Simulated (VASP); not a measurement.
# ZrTiS4 (P-6m2) in VASP: further runs, part 2 of 2

VASP 6.6.1.

## Step 3: Single point, PBE, collinear spin

This run uses another cell than the first one, of 20.85 Å³/atom.

Contents of INCAR:

```
SYSTEM = ZrTiS4
  PREC = Accurate
  ENCUT = 500
  EDIFF = 1E-6
  ISMEAR = 0
  SIGMA = 0.1
  LREAL = .FALSE.
  LASPH = .TRUE.
  NELM = 200
  ALGO = Normal
  ISIF = 2
  LWAVE = .FALSE.
  LCHARG = .FALSE.
  ISPIN = 2
  MAGMOM = 0 1 0 0 0 0
  LORBIT = 11
  LMAXMIX = 4
  GGA = PE
  NBANDS = 37
  GGA_COMPAT = .FALSE.
```

Contents of KPOINTS:

```
regular mesh
0
G
  6 6 4
  0 0 0
```

Contents of POSCAR:

```
ZrTiS4
1.0
    6.7000343531      0.0000000041      0.0000000000
   -3.3500171801      5.8023999540      0.0000000000
    0.0000000000      0.0000000000      3.2182561101
Zr Ti S
1 1 4
Direct
    0.3333333333      0.6666666667      0.5000000000
    0.0000000000      0.0000000000      0.5000000000
    0.1617141273      0.8382858727      0.0000000000
    0.1617141273      0.3234282545      0.0000000000
    0.6765717455      0.8382858727      0.0000000000
    0.6666666667      0.3333333333      0.0000000000
```

Potentials or basis: VASP PAW PBE potentials, release 64 (Zr_sv, Ti_sv, S).

Launch:

```sh
$ cat potpaw_PBE.64/Zr_sv/POTCAR potpaw_PBE.64/Ti_sv/POTCAR potpaw_PBE.64/S/POTCAR > POTCAR
$ mpirun -np 1 vasp_std > vasp.out
```

OUTCAR:

```text
SYSTEM = ZrTiS4
   PREC = Accurate
   ENCUT = 500
   EDIFF = 1E-6
   ISMEAR = 0
   LREAL = .FALSE.
   LASPH = .TRUE.
   NELM = 200
   ISIF = 2
   ISPIN = 2
   LORBIT = 11
   GGA = PE

 ion  position               nearest neighbor table
   1  0.333  0.667  0.500-   3 2.56   3 2.56   5 2.56   5 2.56   4 2.56   4 2.56
   2  0.000  0.000  0.500-   5 2.47   5 2.47   4 2.47   4 2.47   3 2.47   3 2.47
   3  0.162  0.838  0.000-   2 2.47   2 2.47   1 2.56   1 2.56
   4  0.162  0.323  0.000-   2 2.47   2 2.47   1 2.56   1 2.56
   5  0.677  0.838  0.000-   2 2.47   2 2.47   1 2.56   1 2.56
   6  0.667  0.333  0.000-

  LATTYP: Found a hexagonal cell.
 ALAT       =     6.7000343531
 C/A-ratio  =     0.4803342700

  Lattice vectors:

 A1 = (   6.7000343531,   0.0000000041,   0.0000000000)
 A2 = (  -3.3500171801,   5.8023999540,   0.0000000000)
 A3 = (   0.0000000000,   0.0000000000,   3.2182561101)

Analysis of symmetry for initial positions (statically):
=====================================================================
 Subroutine PRICEL returns:
 Original cell was already a primitive cell.

 Routine SETGRP: Setting up the symmetry group for a
 hexagonal supercell.

 Subroutine GETGRP returns: Found 12 space group operations
 (whereof 12 operations were pure point group operations)
 out of a pool of 24 trial point group operations.

The static configuration has the point symmetry D_3h.

Analysis of symmetry for dynamics (positions and initial velocities):
=====================================================================
 Subroutine PRICEL returns:
 Original cell was already a primitive cell.

 Routine SETGRP: Setting up the symmetry group for a
 hexagonal supercell.

 Subroutine GETGRP returns: Found 12 space group operations
 (whereof 12 operations were pure point group operations)
 out of a pool of 24 trial point group operations.

[... 173 lines left out ...]
 fundamental gap:      0.0307974325
 Fermi energy:         5.9127009578

 spin component 1

 k-point     1 :       0.0000    0.0000    0.0000
  band No.  band energies     occupation
      1     -52.2526      1.00000
      2     -44.2573      1.00000
      3     -28.5285      1.00000
      4     -28.5285      1.00000
      5     -28.4276      1.00000
      6     -22.3790      1.00000
[... 808 lines left out ...]
     35      10.8174      0.00000
     36      11.0386      0.00000
 Fermi energy:         5.9127009578

 spin component 2

 k-point     1 :       0.0000    0.0000    0.0000
  band No.  band energies     occupation
      1     -52.2527      1.00000
      2     -44.2573      1.00000
      3     -28.5286      1.00000
      4     -28.5286      1.00000
      5     -28.4276      1.00000
      6     -22.3790      1.00000
[... 808 lines left out ...]
     35      10.8174      0.00000
     36      11.0386      0.00000
 [bands above 36 left out]

------------------------ aborting loop because EDIFF is reached ----------------------------------------

  FORCE on cell =-STRESS in cart. coord.  units (eV):
  Direction    XX          YY          ZZ          XY          YZ          ZX
  --------------------------------------------------------------------------------------
  -------------------------------------------------------------------------------------
  Total       -0.6082142     -0.6082142     -0.8152637     -0.0000000     -0.0000000     -0.0000000
  in kB       -7.7886442     -7.7886442    -10.4400699     -0.0000000     -0.0000000     -0.0000000
  external PRESSURE =      -8.6724528 kB  Pullay stress =       0.0000000 kB

 VOLUME and BASIS-vectors are now :
 -----------------------------------------------------------------------------
  energy-cutoff  :      500.00
  volume of cell :      125.11
      direct lattice vectors                 reciprocal lattice vectors
     6.700034353  0.000000004  0.000000000     0.149252966  0.086171240  0.000000000
    -3.350017180  5.802399954  0.000000000    -0.000000000  0.172342480  0.000000000
     0.000000000  0.000000000  3.218256110     0.000000000  0.000000000  0.310727290

 POSITION                                       TOTAL-FORCE (eV/Angst)
 -----------------------------------------------------------------------------------
     -0.00000      3.86827      1.60913        -0.000000     -0.000000     -0.000000
      0.00000      0.00000      1.60913        -0.000000     -0.000000     -0.000000
     -1.72478      4.86407      0.00000        -0.112148      0.064749     -0.000000
     -0.00000      1.87666      0.00000         0.000000     -0.129498      0.000000
      1.72478      4.86407      0.00000         0.112148      0.064749     -0.000000
      3.35002      1.93413      0.00000        -0.000000     -0.000000     -0.000000
 -----------------------------------------------------------------------------------
    total drift:                                0.000000     -0.000000     -0.000000

  FREE ENERGIE OF THE ION-ELECTRON SYSTEM (eV)
  ---------------------------------------------------
  free  energy   TOTEN  =       -36.7808177873 eV

  energy  without entropy=      -36.7437302077  energy(sigma->0) =      -36.76227400

 total charge

# of ion       s       p       d       tot
------------------------------------------
    1        2.151   5.989   1.588   9.728
    2        2.147   6.113   1.890  10.150
    3        1.328   2.442   0.000   3.770
    4        1.328   2.442   0.000   3.770
    5        1.328   2.442   0.000   3.770
    6        1.399   2.120   0.000   3.519
--------------------------------------------------
tot          9.682  21.547   3.478  34.708

 magnetization (x)

# of ion       s       p       d       tot
------------------------------------------
    1       -0.000  -0.000  -0.000  -0.000
    2        0.000  -0.000  -0.000  -0.000
    3        0.000   0.000   0.000   0.000
    4        0.000   0.000   0.000   0.000
    5        0.000   0.000   0.000   0.000
    6        0.000   0.000   0.000   0.000
--------------------------------------------------
tot          0.000   0.000  -0.000   0.000
```

OSZICAR:

```text
N       E                     dE             d eps       ncg     rms          rms(c)
DAV:   1     0.452595824859E+03    0.45260E+03   -0.21536E+04  3108   0.121E+03
[... 18 lines left out ...]
DAV:  20    -0.367808320125E+02    0.28222E-05   -0.12802E-04  3573   0.756E-02    0.197E-02
DAV:  21    -0.367808293674E+02    0.26451E-05   -0.13779E-05  3678   0.223E-02    0.127E-02
DAV:  22    -0.367808307444E+02   -0.13770E-05   -0.11347E-06  2731   0.533E-03    0.128E-02
DAV:  23    -0.367808254806E+02    0.52638E-05   -0.50411E-06  3003   0.736E-03    0.132E-02
DAV:  24    -0.367808197240E+02    0.57567E-05   -0.23215E-05  3619   0.181E-02    0.988E-03
DAV:  25    -0.367808178958E+02    0.18282E-05   -0.81205E-06  3235   0.127E-02    0.529E-03
DAV:  26    -0.367808177873E+02    0.10852E-06   -0.73616E-07  1924   0.469E-03
   1 F= -.36780818E+02 E0= -.36762274E+02  d E =-.370876E-01  mag=     0.0002
```

Wall time 5.6 min (1 thread of Oxide Virtual Turin-like, shared host); peak memory 0.33 GiB.

Results:

| Quantity | Value |
| --- | --- |
| Free energy | -36.7808 eV |
| Pressure | -0.9 GPa |
| Largest force | 0.129 eV/Å |
| Band gap on the k mesh | zero (filled and empty bands overlap) |
| Net moment | 0.00 μB per cell |
| Valence electrons inside the program's atomic spheres | Zr 9.73; Ti 10.15; S 3.77, 3.52 (each value once) |

Forces on the atoms (eV/Å):
```
Zr   0.000  0.000  0.000
Ti   0.000  0.000  0.000
S   -0.112  0.065  0.000
S    0.000 -0.129  0.000
S    0.112  0.065  0.000
S    0.000  0.000  0.000
```

Caveat: the k points lie up to 0.49 Å⁻¹ apart.

## Step 4: Single point, PBE, collinear spin

This run uses another cell than the first one, of 21.11 Å³/atom.

Contents of INCAR:

```
PREC = Accurate
ENCUT = 500
EDIFF = 1E-6
ISMEAR = 0
SIGMA = 0.1
LREAL = False
LASPH = True
NELM = 200
ALGO = Normal
ISIF = 2
LWAVE = False
LCHARG = True
ISPIN = 2
MAGMOM = 0 1 0 0 0 0
LORBIT = 11
LMAXMIX = 4
GGA = PE
LELF = True
LVHAR = True
NBANDS = 37
GGA_COMPAT = False
```

Contents of KPOINTS:

```
regular mesh
0
Gamma
  6 6 4
```

Contents of POSCAR:

```
ZrTiS4
1.0
    4.7142313900      0.0000000000      0.0000000000
   -2.3571157000      4.0826441500      0.0000000000
    0.0000000000      0.0000000000      6.5806367100
Zr Ti S
1 1 4
Direct
    0.3333333300      0.6666666700      0.5000000000
    0.0000000000      0.0000000000      0.5000000000
    0.1279480300      0.8720519700      0.0000000000
    0.1279480300      0.2558960600      0.0000000000
    0.7441039400      0.8720519700      0.0000000000
    0.6666666700      0.3333333300      0.0000000000
```

Launch:

```sh
$ cat potpaw_PBE.64/Zr_sv/POTCAR potpaw_PBE.64/Ti_sv/POTCAR potpaw_PBE.64/S/POTCAR > POTCAR
$ mpirun -np 1 vasp_std > vasp.out
```

Wall time 7.9 min (1 thread of Oxide Virtual Turin-like, shared host); peak memory 0.33 GiB.

The run converged. Its results:

| Quantity | Value |
| --- | --- |
| Free energy | -20.2781 eV |
| Pressure | 25.9 GPa |
| Largest force | 13.213 eV/Å |
| Net moment | 2.81 μB per cell |
| Site moments | Zr +0.86; Ti +1.34; S -0.03, -0.08 (each value once) μB |
| Valence electrons inside the program's atomic spheres | Zr 9.86; Ti 10.28; S 3.80, 3.72 (each value once) |

Forces on the atoms (eV/Å):
```
Zr    0.000   0.000   0.000
Ti    0.000   0.000   0.000
S    11.443  -6.607   0.000
S     0.000  13.213   0.000
S   -11.443  -6.607   0.000
S     0.000   0.000   0.000
```

Stress tensor (GPa, compression positive):
```
 44.51   0.00   0.00
  0.00  44.51   0.00
  0.00   0.00 -11.39
```

Levels at points of the mesh, in eV from the Fermi level:
Spin up:
```tsv
k point	band 24	band 25	band 26	band 27	band 28	band 29
(0.00, 0.00, 0.00)	0.20	0.20	0.29	0.29	1.36	1.36
(0.50, 0.00, 0.00)	-0.81	-0.25	-0.17	0.08	0.17	1.05
(0.00, 0.00, 0.50)	0.07	0.30	0.31	0.31	0.44	1.33
(0.50, 0.00, 0.50)	-0.84	-0.79	-0.60	0.48	0.59	0.92
```
Spin down:
| k point | band 21 | band 22 | band 23 | band 24 | band 25 | band 26 |
| --- | --- | --- | --- | --- | --- | --- |
| (0.00, 0.00, 0.00) | 0.23 | 0.72 | 0.72 | 1.20 | 1.20 | 1.29 |
| (0.50, 0.00, 0.00) | -1.07 | -0.80 | -0.39 | 0.23 | 0.41 | 0.83 |
| (0.00, 0.00, 0.50) | 0.64 | 0.64 | 0.78 | 0.78 | 0.97 | 0.98 |
| (0.50, 0.00, 0.50) | -0.84 | -0.64 | -0.03 | 0.16 | 0.22 | 0.25 |

Caveat: the stress differs along the axes, from -11 to 45 GPa; forces of over 1 eV/Å act on the atoms, so gaps and moduli don't describe the material at rest.

## Step 5: The runs side by side

```csv
cell,k mesh,gap on the mesh (eV),pressure (GPa),moment (μB),largest force (eV/Å)
"a = 6.750, b = 6.750, c = 3.186 Å, angles 90.0, 90.0, 120.0°, 6 atoms, atomic positions A",3 × 3 × 6,none,-0.3,0.01,0.08
"a = 6.700, b = 6.700, c = 3.218 Å, angles 90.0, 90.0, 120.0°, 6 atoms, atomic positions B",6 × 6 × 4,none,-0.9,0.00,0.13
"a = 4.714, b = 4.714, c = 6.581 Å, angles 90.0, 90.0, 120.0°, 6 atoms, atomic positions C",6 × 6 × 4,none,25.9,2.81,13.21
```

Alike in all rows: task single point; level PBE; potentials or basis VASP PAW PBE potentials, release 64 (Zr_sv, Ti_sv, S); spin collinear; cutoff (eV) 500; smearing gaussian 0.1 eV.

Caveats: some runs use coarse meshes; the stress differs along the axes, from -11 to 45 GPa (at least some runs); forces of over 1 eV/Å act on the atoms, so gaps and moduli don't describe the material at rest (at least some runs).

Absolute energies hang on the potentials; compare differences alone.

The gap in the log of VASP goes by the Fermi energy; the results here count the filled bands.